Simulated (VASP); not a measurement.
A hop in Mo (bcc): Nb into a Mo vacancy, in a supercell of 53 atoms. Nudged elastic band with 3 images between relaxed ends, without a climbing image, so the barrier is a lower bound. Method: PBE GGA, VASP's PBE PAW potentials (set 64) (plane waves; VASP 6.6.1). Numerical set-up: PREC = Normal, LREAL = Auto, ISYM = 0, 400 eV cut-off, 2×2×2 Monkhorst-Pack mesh, first-order Methfessel-Paxton smearing of 0.10 eV, potentials Mo Nb_sv.

First end (POSCAR):

```
Mo52Nb
1.0
     9.454251    0.000000    0.000000
     0.000000    9.454251    0.000000
     0.000000    0.000000    9.454251
Mo Nb
52 1
Direct
     0.000903    0.000496    0.001023
     0.334633    0.999439    0.999956
     0.666394    0.000120    0.000317
     0.999897    0.334199    0.999989
     0.999845    0.999493    0.334741
     0.165763    0.165342    0.165884
     0.333644    0.333181    0.000884
     0.333601    0.000357    0.333668
     0.501131    0.165833    0.166285
     0.666996    0.333116    0.999696
     0.667141    0.999304    0.333417
     0.832838    0.166966    0.167239
     0.000465    0.665945    0.000527
     0.000742    0.333291    0.333749
     0.166298    0.500463    0.166368
     0.333341    0.666669    0.999955
     0.000178    0.000100    0.666506
     0.166177    0.165831    0.501241
     0.502630    0.502305    0.166957
     0.666643    0.666593    0.000028
     0.333327    0.999236    0.667234
     0.502591    0.166552    0.502679
     0.667125    0.333064    0.333372
     0.833346    0.499981    0.166688
     0.666657    0.999980    0.666681
     0.833336    0.166658    0.500006
     0.999851    0.666719    0.333408
     0.167351    0.832357    0.167463
     0.999596    0.333095    0.667139
     0.166897    0.502319    0.502740
     0.333352    0.666689    0.333352
     0.500088    0.833218    0.166777
     0.167100    0.166876    0.832992
     0.333264    0.332965    0.667287
     0.666057    0.665705    0.334761
     0.832748    0.832459    0.167447
     0.500014    0.166661    0.833348
     0.666007    0.334467    0.666104
     0.828862    0.499292    0.499576
     0.832812    0.167000    0.832863
     0.000009    0.666624    0.666663
     0.166759    0.833215    0.500103
     0.166672    0.499969    0.833354
     0.334676    0.665659    0.666144
     0.499543    0.828478    0.499601
     0.499495    0.499260    0.829002
     0.665511    0.665354    0.665622
     0.832834    0.832620    0.499279
     0.832829    0.498886    0.832896
     0.167373    0.832434    0.832844
     0.499209    0.832586    0.832883
     0.832530    0.832300    0.832635
     0.339285    0.338787    0.339404
```

Last end:

```
Mo52Nb
1.0
     9.454251    0.000000    0.000000
     0.000000    9.454251    0.000000
     0.000000    0.000000    9.454251
Mo Nb
52 1
Direct
     0.001013    0.000745    0.001051
     0.334343    1.000457    1.000825
     0.666252    0.000501    0.000964
     1.000697    0.334089    1.000808
     1.000768    1.000409    0.334476
     0.168031    0.167760    0.168056
     0.334000    0.333761    0.004868
     0.334054    0.004396    0.334119
     0.498935    0.167265    0.167679
     0.666662    0.333298    1.000063
     0.666692    0.999988    0.333356
     0.833427    0.166641    0.166816
     0.000874    0.665902    0.000909
     0.004790    0.333724    0.334109
     0.167541    0.498591    0.167685
     0.333382    0.666603    1.000101
     0.000824    0.000509    0.666368
     0.167571    0.167302    0.498941
     0.500007    0.499982    0.166662
     0.666313    0.665965    0.001045
     0.333340    1.000010    0.666678
     0.500322    0.166143    0.500367
     0.666693    0.330695    0.331021
     0.833798    0.499847    0.166580
     0.666429    1.000301    0.666504
     0.833997    0.166119    0.500275
     1.000086    0.666588    0.333416
     0.166850    0.833255    0.166868
     1.000047    0.333287    0.666708
     0.166574    0.499967    0.500077
     0.330965    0.666374    0.331060
     0.500054    0.833442    0.166632
     0.166764    0.166670    0.833431
     0.330966    0.330708    0.666774
     0.667260    0.667093    0.332735
     0.833138    0.832813    0.167471
     0.500212    0.166126    0.834110
     0.667440    0.332177    0.667552
     0.832981    0.499750    0.500060
     0.833286    0.166765    0.833302
     0.000873    0.665980    0.666403
     0.166566    0.833509    0.500148
     0.166504    0.499840    0.833939
     0.332593    0.667129    0.667429
     0.500064    0.832603    0.500099
     0.499958    0.499800    0.833097
     0.667957    0.667537    0.668046
     0.833773    0.833391    0.499204
     0.833789    0.498612    0.833840
     0.167290    0.832898    0.833251
     0.499001    0.833447    0.833891
     0.832817    0.832406    0.832952
     0.494470    0.494008    0.494626
```

Problem. Predict the energy profile and the barrier.

Solution. 
| image | path length (Å) | E − E(first end) (eV) |
|---|---|---|
| 0 | 0.00 | 0.000 |
| 1 | 0.69 | 0.733 |
| 2 | 1.38 | 1.184 |
| 3 | 2.07 | 0.728 |
| 4 | 2.76 | 0.000 |
The highest image is number 2 (counting the first end as 0), 1.38 Å along the path. The barrier is 1.18 eV forward and 1.18 eV back; the ends differ by 0.00 eV.

The cell is a supercell with a defect, built from Mo (bcc): Nb into a Mo vacancy. The run is not spin-polarised, so no state with unpaired spins was tried.
